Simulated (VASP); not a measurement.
Method: PBE GGA, VASP's PBE PAW potentials (set 64) (plane waves; VASP).

VASP ran on this input.

POSCAR:
```
ZrN(110) slab
31.2994830
  0.1038237887   0.0000000000   0.0000000000
  0.0000000000   0.1468290127   0.0000000000
  0.0000000000   0.0000000000   0.9999999896
Zr N
10 10
Direct
  0.0000000000   0.0000000000   0.2701507042
  0.5000000000   0.5000000000   0.3149045164
  0.0000000000   0.0000000000   0.3691429765
  0.5000000000   0.5000000000   0.4226467849
  0.0000000000   0.0000000000   0.4746888592
  0.5000000000   0.5000000000   0.5253111408
  0.0000000000   0.0000000000   0.5773532151
  0.5000000000   0.5000000000   0.6308570235
  0.0000000000   0.0000000000   0.6850954836
  0.5000000000   0.5000000000   0.7298492958
  0.5000000000   0.0000000000   0.3165325509
  0.0000000000   0.5000000000   0.2685278640
  0.5000000000   0.0000000000   0.4219943443
  0.0000000000   0.5000000000   0.3702330824
  0.5000000000   0.0000000000   0.5262810681
  0.0000000000   0.5000000000   0.4737189319
  0.5000000000   0.0000000000   0.6297669176
  0.0000000000   0.5000000000   0.5780056557
  0.5000000000   0.0000000000   0.7314721360
  0.0000000000   0.5000000000   0.6834674491
```

KPOINTS:
```
Automatic mesh
0
Gamma
9 6 1
0 0 0
```

INCAR:
```
LDIPOL=.True.
LASPH=.True.
ISMEAR=1   ! Methfessel-Paxton
NELM=100
PREC=Normal
LORBIT=11   ! lm-projected
SYSTEM=ZrN(110) slab
ENCUT=450
LREAL=Auto
NELMIN=4
IDIPOL=3
EDIFF=1E-6   ! SCF stop (eV)
ALGO=Normal
SIGMA=0.1
LVHAR=.True.
LMAXMIX=4   ! l cut-off of mixed one-centre charges
GGA=PE   ! PBE
LCHARG=.False.
LWAVE=.False.
DIPOL=0.5 0.5 0.5
```

POTCAR, in this order: Zr_sv N (PBE.64 set). Program: vasp_std. Read from the step before: WAVECAR.

Output

**OSZICAR**
```
       N       E                     dE             d eps       ncg     rms          rms(c)
DAV:   1    -0.198953073061E+03   -0.19895E+03   -0.83513E-04  5136   0.106E-01    0.473E-02
DAV:   2    -0.198954221003E+03   -0.11479E-02   -0.87874E-03  5356   0.368E-01    0.121E-01
DAV:   3    -0.198952889554E+03    0.13314E-02   -0.44564E-03  5544   0.294E-01    0.102E-02
DAV:   4    -0.198952895074E+03   -0.55203E-05   -0.10024E-04  4864   0.331E-02    0.458E-03
DAV:   5    -0.198952895321E+03   -0.24681E-06   -0.66579E-06  4408   0.908E-03
   1 F= -.19895290E+03 E0= -.19895326E+03  d E =0.109248E-02
```

**OUTCAR**
```
------------------------ aborting loop because EDIFF is reached ----------------------------------------
  FORCE on cell =-STRESS in cart. coord.  units (eV):
  Direction    XX          YY          ZZ          XY          YZ          ZX
  --------------------------------------------------------------------------------------
  Total        2.4319420    -10.1655253     -3.2878517      0.0000000      0.0000000      0.0000000
  in kB        8.3357283    -34.8433714    -11.2694458      0.0000000      0.0000000      0.0000000
  external PRESSURE =     -12.5923630 kB  Pullay stress =       0.0000000 kB
  volume of cell :      467.43
      direct lattice vectors                 reciprocal lattice vectors
     3.249630910  0.000000000  0.000000000     0.307727255  0.000000000  0.000000000
     0.000000000  4.595672187  0.000000000     0.000000000  0.217596025  0.000000000
     0.000000000  0.000000000 31.299482674     0.000000000  0.000000000  0.031949410
 POSITION                                       TOTAL-FORCE (eV/Angst)
 -----------------------------------------------------------------------------------
      0.00000      0.00000      8.45558         0.000000      0.000000      0.054727
      1.62482      2.29784      9.85635         0.000000      0.000000      0.070973
      0.00000      0.00000     11.55398         0.000000      0.000000     -0.003589
      1.62482      2.29784     13.22863         0.000000      0.000000     -0.059369
      0.00000      0.00000     14.85752         0.000000      0.000000     -0.011948
      1.62482      2.29784     16.44197         0.000000      0.000000      0.011948
      0.00000      0.00000     18.07086         0.000000      0.000000      0.059369
      1.62482      2.29784     19.74550         0.000000      0.000000      0.003589
      0.00000      0.00000     21.44313         0.000000      0.000000     -0.070973
      1.62482      2.29784     22.84391         0.000000      0.000000     -0.054727
      1.62482      0.00000      9.90731         0.000000      0.000000      0.081809
      0.00000      2.29784      8.40478         0.000000      0.000000      0.004169
      1.62482      0.00000     13.20820         0.000000      0.000000     -0.073671
      0.00000      2.29784     11.58810         0.000000      0.000000      0.015113
      1.62482      0.00000     16.47233         0.000000      0.000000      0.089222
      0.00000      2.29784     14.82716         0.000000      0.000000     -0.089222
      1.62482      0.00000     19.71138         0.000000      0.000000     -0.015113
      0.00000      2.29784     18.09128         0.000000      0.000000      0.073671
      1.62482      0.00000     22.89470         0.000000      0.000000     -0.004169
      0.00000      2.29784     21.39218         0.000000      0.000000     -0.081809
 -----------------------------------------------------------------------------------
    total drift:                                0.000000      0.000000      0.000000
  FREE ENERGIE OF THE ION-ELECTRON SYSTEM (eV)
  ---------------------------------------------------
  free  energy   TOTEN  =      -198.9528953212 eV

  energy  without entropy=     -198.9539877991  energy(sigma->0) =     -198.95325948

 total charge

# of ion       s       p       d       tot
------------------------------------------
    1        2.162   5.993   1.728   9.884
    2        2.171   6.039   1.655   9.864
    3        2.155   6.023   1.663   9.841
    4        2.161   6.030   1.642   9.834
    5        2.158   6.027   1.669   9.854
    6        2.158   6.027   1.669   9.854
    7        2.161   6.030   1.642   9.834
    8        2.155   6.023   1.663   9.841
    9        2.171   6.039   1.655   9.864
   10        2.162   5.993   1.728   9.884
   11        1.254   2.457   0.000   3.711
   12        1.266   2.382   0.000   3.648
   13        1.245   2.452   0.000   3.697
   14        1.247   2.439   0.000   3.686
   15        1.249   2.458   0.000   3.707
   16        1.249   2.458   0.000   3.707
   17        1.247   2.439   0.000   3.686
   18        1.245   2.452   0.000   3.697
   19        1.266   2.382   0.000   3.648
   20        1.254   2.457   0.000   3.711
--------------------------------------------------
tot         34.136  84.602  16.715 135.452
```
(Selected blocks of OUTCAR.)

The run did not end as a converged relaxation.  At this cut-off the stress carries a Pulay error, which pulls relaxed volumes low.

The cell is a thin slab with vacuum, built from ZrN (rock salt): (110) face.
